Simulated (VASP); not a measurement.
# NdSbO4 (C2/m) in VASP: single point with PBE

Aim: the single point of NdSbO4 with PBE.

Program: VASP 6.6.1. These are calculated values, not measurements. Logs are shortened: lines on timing, memory, paths and dates and some standing lists are left out, and cuts for length are marked.

## 1. The cell of the first run

Symmetry: C2/m, No. 12, monoclinic system. The conventional cell has a = 6.714 Å, b = 9.494 Å, c = 4.763 Å, α = 90.00°, β = 117.64°, γ = 90.00°. Within 3.1 Å of Nd (site symmetry 2/m) lie 4 O at 2.32 Å. Within 3.1 Å of Sb (site symmetry 2/m) lie 4 O at 2.31 Å. O (site symmetry 1) has 1 O at 1.50 Å within 2.0 Å.

The cell was generated, and may not be a known phase.

## 2. Single point, PBE

Contents of INCAR:

```
SYSTEM = NdSbO4
PREC     = Accurate       ! precision mode
ENCUT    = 600            ! plane-wave cutoff, eV
EDIFF    = 1E-6           ! SCF threshold, eV
ISMEAR   = 0              ! smearing method
SIGMA    = 0.15           ! smearing width, eV
LREAL    = .FALSE.        ! projectors in reciprocal space
LASPH    = .TRUE.         ! aspherical terms in the spheres
NELM     = 200            ! most SCF steps
ALGO     = Normal         ! electronic algorithm
ISIF     = 2              ! what is computed and relaxed
LWAVE    = .FALSE.        ! write WAVECAR
LCHARG   = .FALSE.        ! write CHGCAR
GGA      = PE             ! functional
NBANDS   = 29             ! bands
GGA_COMPAT= .FALSE.      
LMAXMIX  = 6              ! l up to which the mixer works
```

Contents of KPOINTS:

```
Automatic mesh
0
G
  3 3 2
  0 0 0
```

Contents of POSCAR:

```
NdSbO4
1.0
    3.3562044989     -4.7467682676      0.0814751249
    3.3562044989      4.7467682676      0.0814751249
   -2.3114206786      0.0000000000      4.1650029539
Nd Sb O
1 1 4
Direct
    0.0000000000      0.0000000000      0.5000000000
    0.5000000000      0.5000000000      0.5000000000
    0.6883574282      0.8463444365     -0.0104998479
    0.1536555635      0.3116425718      1.0104998479
    0.3116425718      0.1536555635      1.0104998479
    0.8463444365      0.6883574282     -0.0104998479
```

Potentials or basis: VASP PAW PBE potentials, release 64 (Nd_3, Sb, O), 4f in core.

Command:

```sh
> cat potpaw_PBE.64/Nd_3/POTCAR potpaw_PBE.64/Sb/POTCAR potpaw_PBE.64/O/POTCAR > POTCAR
> mpirun -np 1 vasp_std > vasp.out
```

OUTCAR:

```text
SYSTEM = NdSbO4
   PREC = Accurate
   ENCUT = 600
   EDIFF = 1E-6
   ISMEAR = 0
   LREAL = .FALSE.
   LASPH = .TRUE.
   NELM = 200
   ISIF = 2
   GGA = PE

 ion  position               nearest neighbor table
   1  0.000  0.000  0.500-   4 2.32   5 2.32   3 2.32   6 2.32   2 3.36   2 3.36
   2  0.500  0.500  0.500-   3 2.31   4 2.31   5 2.31   6 2.31   1 3.36   1 3.36
   3  0.688  0.846  0.990-   6 1.50   2 2.31   1 2.32
   4  0.154  0.312  0.010-   5 1.50   2 2.31   1 2.32
   5  0.312  0.154  0.010-   4 1.50   2 2.31   1 2.32
   6  0.846  0.688  0.990-   3 1.50   2 2.31   1 2.32

  LATTYP: Found a base centered monoclinic cell.
 ALAT       =     6.7143865943
 B/A-ratio  =     1.4139097298
 C/A-ratio  =     0.7094308874
 COS(beta)  =    -0.4638836368

  Lattice vectors:

 A1 = (   3.3562044989,  -4.7467682676,   0.0814751249)
 A2 = (   3.3562044989,   4.7467682676,   0.0814751249)
 A3 = (  -2.3114206786,   0.0000000000,   4.1650029539)

Analysis of symmetry for initial positions (statically):
=====================================================================
 Subroutine PRICEL returns:
 Original cell was already a primitive cell.

 Routine SETGRP: Setting up the symmetry group for a
 base centered monoclinic supercell.

 Subroutine GETGRP returns: Found  4 space group operations
 (whereof  4 operations were pure point group operations)
 out of a pool of  4 trial point group operations.

The static configuration has the point symmetry C_2h.

Analysis of symmetry for dynamics (positions and initial velocities):
=====================================================================
 Subroutine PRICEL returns:
 Original cell was already a primitive cell.

 Routine SETGRP: Setting up the symmetry group for a
 base centered monoclinic supercell.

 Subroutine GETGRP returns: Found  4 space group operations
 (whereof  4 operations were pure point group operations)
 out of a pool of  4 trial point group operations.

The dynamic configuration has the point symmetry C_2h.

 Subroutine INISYM returns: Found  4 space group operations
 (whereof  4 operations are pure point group operations),
 and found     1 'primitive' translations

----------------------------------------------------------------------------------------

                                     Primitive cell

[... 81 lines left out ...]
   EDIFF  = 0.1E-05   stopping-criterion for ELM
   LREAL  =      F    real-space projection
   EDIFFG = 0.1E-04   stopping-criterion for IOM
   NSW    =      0    number of steps for IOM
   IBRION =     -1    ionic relax: 0-MD 1-quasi-New 2-CG
   NFREE  =      0    steps in history (QN), initial steepest desc. (CG)
   ISIF   =      2    stress and relaxation
   ISYM   =      2    0-nonsym 1-usesym 2-fastsym
   POTIM  = 0.5000    time-step for ionic-motion
   TEBEG  =    0.0;   TEEND  =   0.0 temperature during run
   PSTRESS=    0.0 pullay stress
   NELECT =      40.0000    total number of electrons
   NUPDOWN=      -1.0000    fix difference up-down
   EMIN   =  10.00;   EMAX   =-10.00  energy-range for DOS
   EFERMI =   0.00;   METHOD = LEGACY
   ISMEAR =     0;   SIGMA  =   0.15  broadening in eV -4-tet -1-fermi 0-gaus
   EFERMI_NEDOS =   21; number of points for ismear=-14 and -15
   IALGO  =     38    algorithm
   IMIX   =      4    mixing-type and parameters
     AMIX     =   0.40;   BMIX     =  1.00
     AMIX_MAG =   1.60;   BMIX_MAG =  1.00
  volume/ion in A,a.u.               =      22.42       151.27
  Fermi-wavevector in a.u.,A,eV,Ry     =   1.092765  2.065027 16.247211  1.194136
  Thomas-Fermi vector in A             =   2.229037
   LORBIT       =      0    0 simple, 1 ext, 2 COOP (PROOUT), +10 PAW based schemes
   GGA     = PE    functional components
   LHFCALC =     F    Hartree Fock is set to
   AEXX    =    0.0000 exact exchange contribution
   IVDW    =     0    specifies the selected vdW correction
   LEPSILON=     F    determine dielectric tensor
   LRPA    =     F    only Hartree local field effects (RPA)
 non-spin polarized calculation
 Gauss-broadening in eV      SIGMA  =   0.15
  energy-cutoff  :      600.00
  volume of cell :      134.49
 maximum number of plane-waves:      4513
 NGX is ok and might be reduce to    48
   NGX = 23   NGY = 23   NGZ = 19

 number of electron      39.9999997 magnetization

 Free energy of the ion-electron system (eV)
  ---------------------------------------------------
  ext. energy  EPLUGINS =         0.00000000
  ---------------------------------------------------
  free energy    TOTEN  =       -33.20587234 eV

  energy without entropy =      -33.18010861  energy(sigma->0) =      -33.19299047

 E-fermi :   2.2879     XC(G=0):  -8.0807

 val. band max:        2.2166090620   @ k =  -0.3333   0.3333   0.5000
 cond. band min:       2.2980178256   @ k =   0.0000   0.0000   0.5000
 fundamental gap:      0.0814087635
 Fermi energy:         2.2879052643

 k-point     1 :       0.0000    0.0000    0.0000
  band No.  band energies     occupation
      1     -36.3092      2.00000
      2     -20.7997      2.00000
      3     -20.1803      2.00000
      4     -17.6776      2.00000
      5     -17.3882      2.00000
      6     -16.3977      2.00000
[... 245 lines left out ...]
     28       6.2570      0.00000
     29       7.3070      0.00000

------------------------ aborting loop because EDIFF is reached ----------------------------------------

  FORCE on cell =-STRESS in cart. coord.  units (eV):
  Direction    XX          YY          ZZ          XY          YZ          ZX
  --------------------------------------------------------------------------------------
  -------------------------------------------------------------------------------------
  Total        0.1680894      0.5092566     -0.2766415      0.0000000      0.0000000      0.2316422
  in kB        2.0023842      6.0665754     -3.2955226      0.0000000      0.0000000      2.7594640
  external PRESSURE =       1.5911457 kB  Pullay stress =       0.0000000 kB

 VOLUME and BASIS-vectors are now :
 -----------------------------------------------------------------------------
  energy-cutoff  :      600.00
  volume of cell :      134.49
      direct lattice vectors                 reciprocal lattice vectors
     3.356204499 -4.746768268  0.081475125     0.146997424 -0.105334824  0.081578066
     3.356204499  4.746768268  0.081475125     0.146997424  0.105334824  0.081578066
    -2.311420679  0.000000000  4.165002954    -0.005751080  0.000000000  0.236904234

 POSITION                                       TOTAL-FORCE (eV/Angst)
 -----------------------------------------------------------------------------------
     -1.15571      0.00000      2.08250        -0.000000     -0.000000     -0.000000
      2.20049      0.00000      2.16398        -0.000000     -0.000000     -0.000000
      2.86362      0.74993      4.24631        -0.012724      0.183911     -0.113719
      1.53737      0.74993      0.08164         0.012724      0.183911      0.113719
      1.53737     -0.74993      0.08164         0.012724     -0.183911      0.113719
      2.86362     -0.74993      4.24631        -0.012724     -0.183911     -0.113719
 -----------------------------------------------------------------------------------
    total drift:                                0.000000     -0.000000     -0.000000

  FREE ENERGIE OF THE ION-ELECTRON SYSTEM (eV)
  ---------------------------------------------------
  free  energy   TOTEN  =       -33.2058723358 eV

  energy  without entropy=      -33.1801086052  energy(sigma->0) =      -33.19299047
```

OSZICAR:

```text
N       E                     dE             d eps       ncg     rms          rms(c)
DAV:   1     0.335679622770E+03    0.33568E+03   -0.20236E+04   464   0.137E+03
DAV:   2    -0.279747603718E+01   -0.33848E+03   -0.32713E+03   590   0.307E+02
DAV:   3    -0.361685488552E+02   -0.33371E+02   -0.32926E+02   619   0.100E+02
DAV:   4    -0.375649378352E+02   -0.13964E+01   -0.13896E+01   769   0.152E+01
DAV:   5    -0.375868936600E+02   -0.21956E-01   -0.21952E-01   580   0.182E+00    0.145E+01
DAV:   6    -0.335265803857E+02    0.40603E+01   -0.15758E+01   597   0.208E+01    0.674E+00
DAV:   7    -0.332912307872E+02    0.23535E+00   -0.94697E-01   520   0.577E+00    0.355E+00
DAV:   8    -0.331955924945E+02    0.95638E-01   -0.26601E-01   566   0.335E+00    0.554E-01
DAV:   9    -0.332006777720E+02   -0.50853E-02   -0.31038E-02   609   0.915E-01    0.288E-01
DAV:  10    -0.332048309346E+02   -0.41532E-02   -0.60094E-03   556   0.446E-01    0.896E-02
DAV:  11    -0.332056551562E+02   -0.82422E-03   -0.16629E-03   583   0.202E-01    0.549E-02
DAV:  12    -0.332058440142E+02   -0.18886E-03   -0.38062E-04   542   0.998E-02    0.111E-02
DAV:  13    -0.332058694654E+02   -0.25451E-04   -0.48859E-05   570   0.335E-02    0.845E-03
DAV:  14    -0.332058722358E+02   -0.27704E-05   -0.14302E-05   542   0.167E-02    0.362E-03
DAV:  15    -0.332058723358E+02   -0.10005E-06   -0.24035E-06   463   0.776E-03
   1 F= -.33205872E+02 E0= -.33192990E+02  d E =-.257637E-01
```

It took 75 s on 1 thread of Intel Xeon 8259CL, shared host; peak memory 0.31 GiB.

Results:

```
Free energy            : -33.2059 eV
Pressure               : 0.2 GPa
Largest force          : 0.217 eV/Å
Band gap on the k mesh : 0.01 eV (least direct gap 0.63 eV)
```

Forces on the atoms (eV/Å):
```
Nd   0.000  0.000  0.000
Sb   0.000  0.000  0.000
O   -0.013  0.184 -0.114
O    0.013  0.184  0.114
O    0.013 -0.184  0.114
O   -0.013 -0.184 -0.114
```

Levels at points of the mesh, in eV from the valence-band top:
| k point | band 16 | band 17 | band 18 | band 19 | band 20 | band 21 | band 22 | band 23 | band 24 | band 25 |
| --- | --- | --- | --- | --- | --- | --- | --- | --- | --- | --- |
| (0.00, 0.00, 0.00) | -3.28 | -3.24 | -1.85 | -0.97 | -0.34 | 1.22 | 1.37 | 1.59 | 2.37 | 2.58 |
| (0.00, 0.00, 0.50) | -3.28 | -3.17 | -2.27 | -0.97 | 0.00 | 1.07 | 1.31 | 2.15 | 2.58 | 2.59 |

Caveat: the k points lie up to 0.70 Å⁻¹ apart; the smearing spreads over this small gap; spin-orbit coupling is left out, which moves the levels of the heavy elements; the 4f electrons are frozen in the core, so they carry no moment and show no levels.

The gap in the log of VASP goes by the Fermi energy; the results here count the filled bands.